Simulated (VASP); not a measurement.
## CsNaBr2 with PBE + TS: from relaxation to properties

Aim: relax CsNaBr2, then compute properties on the relaxed cell. The steps: rough relaxation of the start cell, relaxing cell and atoms (PBE + TS), density, ELF and potential (PBE + TS), bands along the symmetry lines (PBE + TS), density of states (PBE + TS), band structure (PBE + TS + SOC), band structure (HSE06), core-level energies (PBE + TS), total energy, forces and stress (PBE + TS), changed input and ionic relaxation at fixed cell (PBE + TS), changed input. The cell is invented: it takes the structure of a Materials Project entry for NaCl (space group 225 there), with some of its atoms replaced by other elements, volume scaled by an estimate. It may not be a known or stable phase.

Program: VASP 6.6.1. Level of theory: PBE with TS; plane waves and PAW (Cs_sv, Br, Na_pv), in the first sound run; inputs show where later runs differ. Results are calculated unless marked as measured.

Report form: the programs' logs are mostly left out.

## 1. Starting point

Before any relaxation, the start is as follows. It takes space group R-3m (No. 166, trigonal). Conventional cell: a = 4.452 Å, b = 4.452 Å, c = 21.809 Å, α = 90.00°, β = 90.00°, γ = 120.00°. Cs has 6 Br at 3.15 Å nearest. Nearest to Br lie 3 Cs at 3.15 Å and 3 Na at 3.15 Å. Nearest to Na lie 6 Br at 3.15 Å. It derives from NaCl. it takes the structure of a Materials Project entry for NaCl (space group 225 there), with some of its atoms replaced by other elements, volume scaled by an estimate. Farther neighbours and most contacts between anions are not listed.

As a file:

```
Cs Br Na
1.0
     2.22589    1.28512    7.26972
    -2.22589    1.28512    7.26972
     0.00000   -2.57023    7.26972
Cs Br Na
1 2 1
Direct
  0.00000 0.00000 0.00000
  0.75000 0.75000 0.75000
  0.25000 0.25000 0.25000
  0.50000 0.50000 0.50000
```

## 2. Rough relaxation of the start cell

The start is only an estimate, so a cheap relaxation brings it near a minimum before any careful run. PBE, the usual starting point, adds the gradient of the density. A dispersion term adds the long-range attraction that semilocal functionals lack. The Tkatchenko-Scheffler scheme scales free-atom polarisabilities by Hirshfeld volumes.

INCAR

```
SYSTEM = CsNaBr2
PREC = Normal
ENCUT = 400
EDIFF = 1E-05
NELM = 60
ISMEAR = -1
SIGMA = 0.05
LREAL = .FALSE.
ALGO = Fast
GGA = PE
IVDW = 20
NBANDS = 21
LORBIT = 11
LWAVE = .FALSE.
LCHARG = .FALSE.
KPAR = 2
IBRION = 2
NSW = 40
ISIF = 3
EDIFFG = -0.04
```

POSCAR

```
CsNaBr2
1.0
    2.2258880000      1.2851170000      7.2697190000
   -2.2258880000      1.2851170000      7.2697190000
    0.0000000000     -2.5702340000      7.2697190000
Cs Br Na
1 2 1
Direct
    0.0000000000      0.0000000000      0.0000000000
    0.7500000000      0.7500000000      0.7500000000
    0.2500000000      0.2500000000      0.2500000000
    0.5000000000      0.5000000000      0.5000000000
```

KPOINTS

```
Automatic mesh
0
Gamma
4 4 4
0 0 0
```

Potentials, in the order of the species: Cs_sv, Br and Na_pv (PBE family, release 64).

Run with:

```console
mpirun -np 2 vasp_std
```

Wall time 2.2 min (2 MPI ranks of Intel Xeon 6975P-C (Granite Rapids), shared host); peak memory 0.53 GiB.

The gap is read on the k-mesh alone, so it is an upper bound where the band edges lie off the mesh. Plain TS starts from free neutral atoms, whose polarisability is far too large for alkali and alkaline-earth ions, so it can overbind such cells badly. This relaxation is a rough one on cheap settings, only to bring the start near its minimum. After so large a change of volume the plane waves of the start cell no longer fit, so the final stress carries a basis-set error. The run keeps the 12 symmetry operations of its start, so it cannot find a distortion of lower symmetry.

The steps of the relaxation:

| step | energy less that of the first step (eV) | largest force (eV/Å) | pressure (GPa) | volume (Å³) |
| --- | --- | --- | --- | --- |
| 1 | 0.0000 | 1.8162 | -1.03 | 124.77 |
| 2 | -0.3798 | 1.5987 | -1.64 | 121.18 |
| 3 | -1.2493 | 0.4808 | -2.02 | 110.78 |
| 4 | 0.8374 | 5.1685 | 16.62 | 91.60 |
| 5 | -1.3382 | 0.2326 | -1.71 | 108.69 |
| 6 | -1.4065 | 0.3876 | -0.82 | 105.20 |
| 7 | -1.4015 | 0.1947 | -1.15 | 106.21 |
| 8 | -1.5080 | 0.4550 | 2.63 | 99.55 |
| 9 | -1.5090 | 0.4153 | 1.92 | 100.45 |
| 10 | -1.5005 | 0.3571 | 0.93 | 101.76 |
| 11 | -1.5754 | 0.2889 | 0.67 | 103.63 |
| 12 | -1.6006 | 0.2484 | 0.57 | 104.59 |
| 13 | -1.6076 | 0.1834 | 0.88 | 106.38 |
| 14 | -1.6111 | 0.2176 | 0.79 | 105.47 |
| 15 | -1.5771 | 0.0371 | -1.53 | 109.97 |
| 16 | -1.6066 | 0.1403 | -0.38 | 107.41 |
| 17 | -1.6078 | 0.1406 | -0.27 | 107.21 |
| 18 | -1.6106 | 0.0212 | -0.06 | 106.80 |

| conventional cell, symmetrised | before | after | change |
| --- | --- | --- | --- |
| a (Å) | 4.452 | 3.959 | -11.1 % |
| b (Å) | 4.452 | 3.959 | -11.1 % |
| c (Å) | 21.809 | 23.601 | +8.2 % |
| volume (Å³/atom) | 31.19 | 26.70 | -14.4 % |

The atoms that moved most (Å, as changes of fractional coordinates times the final cell):

| atom | dx | dy | dz | length |
| --- | --- | --- | --- | --- |
| Br3 | 0.000 | 0.000 | -0.429 | 0.429 |
| Br2 | 0.000 | 0.000 | 0.429 | 0.429 |

Final coordinates:

```xyz
4
Lattice="1.9797 1.1430 7.8669 -1.9797 1.1430 7.8669 0.0000 -2.2860 7.8669" Properties=species:S:1:pos:R:3 pbc="T T T"
Cs    0.0000    0.0000    0.0000
Br    0.0000    0.0000   18.1292
Br    0.0000    0.0000    5.4714
Na    0.0000    0.0000   11.8003
```

Numbers from this step:

- electrons: 30
- bands: 21
- irreducible k-points: 13
- symmetry operations: 12
- free energy (TOTEN): -16.24 eV
- Fermi energy: 2.212 eV
- pressure: -0.06047 GPa
- metallic: no
- valence top at k: 0, 0, 0
- conduction bottom at k: 0.5, 0.5, 0
- least direct gap at k: 0, 0, 0
- SCF cycles over all ionic steps: 148
- gap on the k-mesh: 3.927 eV
- least direct gap on the k-mesh: 4.116 eV

It ends with a largest force of 0.021 eV/Å and a pressure of -0.06 GPa.

## 3. Relaxing cell and atoms (PBE + TS)

Properties are meant for the cell that this level of theory prefers, so cell and atoms are relaxed first (ISIF = 3) until forces and stress are small; EDIFFG sets the threshold.

INCAR

```
SYSTEM = CsNaBr2
PREC = Accurate
ENCUT = 400
EDIFF = 1E-06
NELM = 100
ISMEAR = -1
SIGMA = 0.05
LREAL = .FALSE.
ALGO = Normal
GGA = PE
IVDW = 20
NBANDS = 21
LORBIT = 11
LWAVE = .FALSE.
LCHARG = .FALSE.
KPAR = 2
IBRION = 2
NSW = 60
ISIF = 3
EDIFFG = -0.01
```

POSCAR

```
CsNaBr2
1.0
    1.9796927495      1.1429761172      7.8668717198
   -1.9796927495      1.1429761172      7.8668717198
    0.0000000000     -2.2859522344      7.8668717198
Cs Br Na
1 2 1
Direct
    0.0000000000      0.0000000000      0.0000000000
    0.7681663207      0.7681663207      0.7681663207
    0.2318336793      0.2318336793      0.2318336793
    0.5000000000      0.5000000000      0.5000000000
```

KPOINTS

```
Automatic mesh
0
Gamma
8 8 8
0 0 0
```

Run with:

```console
mpirun -np 2 vasp_std
```

The job ended after 4.7 min (2 MPI ranks; peak memory 0.91 GiB; 9.4 min of CPU time).

The steps of the relaxation:

| step | energy less that of the first step (eV) | largest force (eV/Å) | pressure (GPa) | volume (Å³) |
| --- | --- | --- | --- | --- |
| 1 | 0.0000 | 0.0215 | -0.13 | 106.80 |
| 2 | -0.0024 | 0.0180 | 0.10 | 106.46 |
| 3 | -0.0024 | 0.0177 | 0.10 | 106.46 |
| 4 | -0.0021 | 0.0187 | 0.05 | 106.52 |
| 5 | -0.0020 | 0.0142 | 0.03 | 106.60 |
| 6 | -0.0017 | 0.0011 | -0.02 | 106.83 |

| conventional cell, symmetrised | before | after | change |
| --- | --- | --- | --- |
| a (Å) | 3.959 | 3.952 | -0.2 % |
| b (Å) | 3.959 | 3.952 | -0.2 % |
| c (Å) | 23.601 | 23.694 | +0.4 % |
| volume (Å³/atom) | 26.70 | 26.71 | +0.0 % |

Final coordinates:

```xyz
4
Lattice="1.9760 1.1409 7.8978 -1.9760 1.1409 7.8978 0.0000 -2.2817 7.8978" Properties=species:S:1:pos:R:3 pbc="T T T"
Cs    0.0000    0.0000    0.0000
Br    0.0000    0.0000   18.1957
Br    0.0000    0.0000    5.4978
Na    0.0000    0.0000   11.8468
```

This step gave:

- irreducible k-points: 65
- Fermi energy: 2.129 eV
- pressure: -0.02389 GPa
- SCF cycles over all ionic steps: 35
- gap on the k-mesh: 3.904 eV
- least direct gap on the k-mesh: 4.087 eV

It ends with a largest force of 0.001 eV/Å and a pressure of -0.02 GPa.

## 4. Density, ELF and potential (PBE + TS)

The relaxed cell gets a fresh self-consistent run, on a basis set for its own volume, to fix the density and to check the remaining stress.

INCAR: that of step 3 with these lines changed.

```diff
@@ -14,7 +14,5 @@
 LWAVE = .FALSE.
-LCHARG = .FALSE.
-KPAR = 2
-IBRION = 2
-NSW = 60
-ISIF = 3
-EDIFFG = -0.01
+LCHARG = .TRUE.
+ISIF = 2
+LELF = .TRUE.
+LVHAR = .TRUE.
```

POSCAR

```
CsNaBr2
1.0
    1.9760276236      1.1408600559      7.8978371254
   -1.9760276236      1.1408600559      7.8978371254
    0.0000000000     -2.2817201118      7.8978371254
Cs Br Na
1 2 1
Direct
    0.0000000000      0.0000000000      0.0000000000
    0.7679599388      0.7679599388      0.7679599388
    0.2320400612      0.2320400612      0.2320400612
    0.5000000000      0.5000000000      0.5000000000
```

KPOINTS is that of step 3.

Run with:

```console
mpirun -np 2 vasp_std
```

The job ended after 1.7 min (2 MPI ranks; peak memory 0.63 GiB).

This step gave:

- SCF cycles: 13
- bands: 22
- Fermi energy: 2.143 eV
- pressure: -0.02520 GPa

Valence electrons inside each PAW sphere by angular momentum. Sphere charges, by row:

| atom | s (e) | p (e) | d (e) | tot (e) |
| --- | --- | --- | --- | --- |
| Cs1 | 1.851 | 4.713 | 0.069 | 6.633 |
| Br2 | 1.605 | 3.355 | 0.006 | 4.966 |
| Br3 | 1.605 | 3.355 | 0.006 | 4.966 |
| Na4 | 0.064 | 6.001 | 0 | 6.065 |

ELF in the ac plane of the cell as run, not the conventional one, at fractional y = 0.000, with atoms of Cs within 0.2 Å of it. It is the smooth field of the valence electrons, not physical close to the nuclei.

Ten even steps from '0' (0.02) to '9' (0.90), each cell a mean:
```
44896114665200232101798
86799502688741001000279
99889931478985200000016
59999972168998730000001
04899995127999974000000
10269998314899998400011
32114788611589999840013
56521256630169999973003
57874112320027999997301
37898631000002689999620
04899985100000158999851
01589998620000013799974
20269999973001110258886
41037999997201453113676
42003799999611478631135
21000489999851279985201
00000047999983148999730
10000003799997216999985
61000000268998512899999
97200000014788730499879
89720012100367751059954
38971014431014553016984
```
Columns run along a (8.2 Å), rows up along c (8.2 Å). Atoms in or near the plane, at fractional coordinates: Cs at (0.00, 0.00).

Electrostatic potential energy in the ac plane of the cell as run, not the conventional one, at fractional y = 0.000, with atoms of Cs within 0.2 Å of it. With pseudopotentials it is smooth inside the atoms' cores, unlike the true potential.

Values in eV, 12 rows by 16 columns, each cell a mean:
```
-27 -27 -19  -4   3   4   3   3   4   4   4   5   4   2  -5 -20
-14 -24 -26 -17  -4   2   2   0   0   2   4   5   5   5   3  -2
  1  -6 -15 -18 -12  -2   2   1  -6  -9  -1   3   4   5   5   4
  4   3   0  -5  -7  -4   0   2   0 -14 -21  -5   2   4   5   5
  4   3   2   2   1  -1   0   1   3   1 -11 -21  -7   2   4   4
  4   2  -1  -1   1   2   2   1   2   2   2  -3  -8  -2   2   4
  4   4   1  -7 -12  -2   2   2   1   1   1   2   1   0   1   4
  4   4   4   0 -13 -23  -7   2   2   0  -2  -2   0   2   3   4
  4   5   5   4   1  -9 -19  -8   1   2  -2  -8 -10  -6   0   3
  2   4   5   5   4   3  -2  -6  -2   2   1  -6 -17 -21 -15  -5
-11   0   4   5   5   4   4   2   1   2   3   1  -8 -22 -27 -24
-27 -17  -2   3   4   4   4   4   4   4   4   4   2  -8 -23 -28
```
Columns run along a (8.2 Å; values clipped at the 3rd and 97th percentile), rows up along c (8.2 Å). Atoms in or near the plane, at fractional coordinates: Cs at (0.00, 0.00).

Valence density in the ac plane of the cell as run, not the conventional one, at fractional y = 0.000, with atoms of Cs within 0.2 Å of it. It is the smooth field of the valence electrons, not physical close to the nuclei.

Ten even steps from '_' (-0.7 e/Å³) to '@' (1.2 e/Å³), each cell a mean:
```
__..%%%%++==========================--==++%%%%
%%==++@@##++================------------==++%%
%%@@%%%%@@##======++++++++====------------==++
++##@@@@@@%%++======++****++====------------==
====**%%@@%%**++====++**####**++==------------
======++**##**++======++##%%%%**++==--------==
==========++++++========++##%%%%**++==------==
==========================**%%@@%%**++====--==
============================**##%%%%**========
====++++++============----====++##%%##++======
====++++****++======--------====++**##**++====
======++**####++====------========++++**++====
========**##%%##**====================++++====
==========**%%@@%%**==========================
====----==++**%%@@%%**==========++++==========
====------==++**%%%%##++======++******++======
==----------==++**##%%**++======**##%%##**====
==------------====++**##**++====++##@@@@@@##++
++==------------====++**++++======**@@@@@@@@##
%%++==------------======++++========##@@##**%%
%%%%++==----========================++%%%%--::
__##%%++==============================++%%%%__
```
Columns run along a (8.2 Å), rows up along c (8.2 Å). Atoms in or near the plane, at fractional coordinates: Cs at (0.00, 0.00).

In this run the pressure is -0.03 GPa, small enough to go on.

## 5. Bands along the symmetry lines (PBE + TS)

The mesh alone shows little of the dispersion and can miss band extrema, so KPOINTS_OPT adds a path through the symmetry points after the self-consistent cycle.

INCAR

```
SYSTEM = CsNaBr2
PREC = Accurate
ENCUT = 400
EDIFF = 1E-06
NELM = 100
ISMEAR = -1
SIGMA = 0.05
LREAL = .FALSE.
ALGO = Normal
GGA = PE
IVDW = 20
NBANDS = 29
LORBIT = 11
LWAVE = .FALSE.
LCHARG = .FALSE.
KPAR = 2
```

POSCAR is that of step 4.

KPOINTS is that of step 4.

KPOINTS_OPT

```
Line mode
16
Line-mode
Reciprocal
  0.00000000   0.00000000   0.00000000 GAMMA
  0.50000000   0.00000000   0.00000000 L

  0.50000000   0.00000000   0.00000000 L
  0.50000000   0.18057763  -0.18057763 B1

  0.81942237   0.50000000   0.18057763 B
  0.50000000   0.50000000   0.50000000 Z

  0.50000000   0.50000000   0.50000000 Z
  0.00000000   0.00000000   0.00000000 GAMMA

  0.00000000   0.00000000   0.00000000 GAMMA
  0.34028881   0.00000000  -0.34028881 X

  0.65971119   0.34028881   0.00000000 Q
  0.50000000   0.50000000   0.00000000 F

  0.50000000   0.50000000   0.00000000 F
  0.65971119   0.65971119   0.18057763 P1

  0.65971119   0.65971119   0.18057763 P1
  0.50000000   0.50000000   0.50000000 Z

  0.50000000   0.00000000   0.00000000 L
  0.81942237   0.34028881   0.34028881 P
```

Run with:

```console
mpirun -np 2 vasp_std
```

Wall time 5.3 min (2 MPI ranks); peak memory 1 GiB.

Spin-orbit coupling is off here; with elements this heavy it splits and shifts levels by tenths of an eV or more.

This step gave:

| Item | Value |
| --- | --- |
| bands | 29 |
| Fermi energy | 2.147 eV |
| pressure | -0.02248 GPa |
| least gap on mesh and path | 3.904 eV |
| least direct gap on mesh and path | 4.087 eV |

The electronic bands at the labelled points (eV, zero at the valence-band top; v1 is the highest filled band, c1 the lowest empty one):

| point | v4 | v3 | v2 | v1 | c1 | c2 | c3 | c4 |
| --- | --- | --- | --- | --- | --- | --- | --- | --- |
| Γ | -0.39 | -0.13 | 0.00 | 0.00 | 4.09 | 5.68 | 6.72 | 6.72 |
| 0.47 of the way | -1.01 | -0.61 | -0.48 | -0.16 | 4.85 | 6.14 | 6.98 | 7.91 |
| L | -1.41 | -0.89 | -0.43 | -0.32 | 4.16 | 6.30 | 7.14 | 8.11 |
| 0.47 of the way | -1.18 | -1.06 | -0.78 | -0.53 | 4.96 | 6.82 | 7.13 | 8.07 |
| B1 | -1.55 | -1.48 | -0.69 | -0.59 | 6.09 | 6.65 | 7.31 | 7.77 |
| jump to B | -1.55 | -1.48 | -0.69 | -0.59 | 6.09 | 6.65 | 7.31 | 7.77 |
| 0.47 of the way | -1.03 | -0.72 | -0.37 | -0.27 | 5.36 | 5.65 | 6.86 | 7.87 |
| Z | -0.26 | -0.26 | -0.15 | -0.15 | 4.44 | 6.22 | 6.61 | 6.85 |
| 0.47 of the way | -0.34 | -0.34 | -0.06 | -0.06 | 4.31 | 5.83 | 6.79 | 6.79 |
| Γ | -0.39 | -0.13 | 0.00 | 0.00 | 4.09 | 5.68 | 6.72 | 6.72 |
| 0.47 of the way | -1.09 | -0.73 | -0.66 | -0.37 | 5.54 | 5.66 | 7.35 | 7.93 |
| X | -1.64 | -1.32 | -0.81 | -0.55 | 6.16 | 6.61 | 7.33 | 7.73 |
| jump to Q | -1.64 | -1.32 | -0.81 | -0.55 | 6.16 | 6.61 | 7.33 | 7.73 |
| 0.47 of the way | -1.46 | -1.24 | -0.80 | -0.40 | 4.75 | 7.48 | 7.49 | 7.69 |
| F | -1.25 | -0.71 | -0.64 | -0.59 | 3.90 | 6.89 | 7.32 | 7.76 |
| 0.47 of the way | -1.19 | -0.71 | -0.69 | -0.54 | 3.92 | 6.91 | 7.19 | 7.83 |
| P1 | -1.11 | -0.75 | -0.66 | -0.47 | 3.96 | 6.82 | 7.10 | 7.87 |
| 0.47 of the way | -0.57 | -0.53 | -0.48 | -0.31 | 4.65 | 6.51 | 6.72 | 7.48 |
| Z | -0.26 | -0.26 | -0.15 | -0.15 | 4.44 | 6.22 | 6.61 | 6.85 |
| jump to L | -1.41 | -0.89 | -0.43 | -0.32 | 4.16 | 6.30 | 7.14 | 8.11 |
| 0.47 of the way | -1.26 | -0.86 | -0.51 | -0.35 | 4.09 | 6.42 | 7.26 | 7.77 |
| P | -1.11 | -0.75 | -0.66 | -0.47 | 3.96 | 6.82 | 7.10 | 7.87 |

Of the projections kept (Cs, Br, Na), the largest for each band there; the rest of the weight can lie on other orbitals:

| point | v4 | v3 | v2 | v1 | c1 | c2 | c3 | c4 |
| --- | --- | --- | --- | --- | --- | --- | --- | --- |
| Γ | Br 0.99 | Br 0.88 | Br 0.98 | Br 0.98 | Cs 0.71 | Br 0.48 | Cs 0.89 | Cs 0.89 |
| L | Br 0.94 | Br 0.97 | Br 0.92 | Br 0.97 | Cs 0.81 | Cs 0.54 | Br 0.81 | Cs 0.54 |
| B1 | Br 0.87 | Br 0.95 | Br 0.92 | Br 0.90 | Cs 0.80 | Cs 0.80 | Cs 0.56 | Cs 0.57 |
| B | Br 0.87 | Br 0.95 | Br 0.92 | Br 0.90 | Cs 0.80 | Cs 0.80 | Cs 0.56 | Cs 0.57 |
| Z | Br 0.99 | Br 0.99 | Br 0.98 | Br 0.98 | Cs 0.70 | Br 0.68 | Br 0.54 | Cs 0.89 |
| Γ | Br 0.99 | Br 0.88 | Br 0.98 | Br 0.98 | Cs 0.71 | Br 0.48 | Cs 0.89 | Cs 0.89 |

The path finds the gap of the mesh within 0.02 eV, so the mesh comes close to both band edges.

## 6. Density of states (PBE + TS)

Here the states are counted by energy and projected on the atoms. The mesh is finer than in the run before.

INCAR: that of step 5 with these lines changed.

```diff
@@ -5,3 +5,3 @@
 NELM = 100
-ISMEAR = -1
+ISMEAR = -5
 SIGMA = 0.05
@@ -16 +16,2 @@
 KPAR = 2
+NEDOS = 2001
```

POSCAR is that of step 5.

KPOINTS

```
Automatic mesh
0
Gamma
12 12 12
0 0 0
```

Run with:

```console
mpirun -np 2 vasp_std
```

The job ended after 6.2 min (2 MPI ranks; peak memory 1.3 GiB; 12 min of CPU time).

This step gave:

```yaml
irreducible_k_points: 189
fermi_energy: 1.097 eV
pressure: -0.02266 GPa
```

The density of states has structure finer than the step of the table below, so its rows give means over 1 eV, whole bins alone (the curve runs from -12.0 to 8.71 eV). Peaks (eV: height): total -6.9: 19.2, -2.1: 6.37, -0.4: 10.8, 7.9: 6.02; Br p -2.1: 3.04, -1.2: 3.02, -0.4: 6.56; Cs d 7.2: 0.801, 7.9: 0.968, 8.5: 1.24, 8.6: 1.24; Cs p -7.7: 3.08, -6.9: 13.8.

States under -12.0 eV and over 8.7 eV are left out. Table of density of states by energy, zero at the valence-band top; means over each step; values in states/eV/cell:

| energy (eV) | total | Br p | Cs d | Cs p |
| --- | --- | --- | --- | --- |
| -9 | 0 | 0 | 0 | 0 |
| -8 | 1.17 | 0.0162 | 5.3e-4 | 0.794 |
| -7 | 3.90 | 0.0571 | 0.00191 | 2.90 |
| -6 | 0.375 | 0.00134 | 8.5e-5 | 0.306 |
| -5 | 0 | 0 | 0 | 0 |
| -4 | 0 | 0 | 0 | 0 |
| -3 | 0.00395 | 0.00181 | 1.8e-5 | 0 |
| -2 | 3.55 | 1.70 | 0.0208 | 0.0784 |
| -1 | 5.80 | 3.27 | 0.0369 | 0.147 |
| 0 | 2.66 | 1.64 | 0.00712 | 0.0753 |
| 1 | 0 | 0 | 0 | 0 |
| 2 | 0 | 0 | 0 | 0 |
| 3 | 0 | 0 | 0 | 0 |
| 4 | 0.460 | 0.0111 | 0.0903 | 0.00279 |
| 5 | 1.37 | 0.0407 | 0.269 | 0.0271 |
| 6 | 1.26 | 0.0318 | 0.210 | 0.0371 |
| 7 | 3.37 | 0.122 | 0.481 | 0.0764 |
| 8 | 3.76 | 0.202 | 0.683 | 0.0370 |

The gap on this mesh is 3.90 eV. In the top eV of the valence band the largest shares in the PAW spheres are Br p 60 %. The rest lies in smaller channels or between the spheres.

(Continued in part 2 of 2.)

[Lines on the potential files, build, host, timing and source positions are cut from VASP's logs without a mark.]

[Logs are printed without paths, hosts, clocks, repeated set-up lines and the standing remarks that a program may print on its own settings, such as how far it seeks lower states.]

[Hosts, paths, dates, database ids (printed as entryN), source tags and the programs' standing remarks are cut or masked in the printed files.]

[A measured line is paired with the nearest computed mode of its activity, which favours agreement.]

[In band tables of VASP the shares of atoms and orbitals are scaled to a sum of 1 inside the atoms' spheres.]
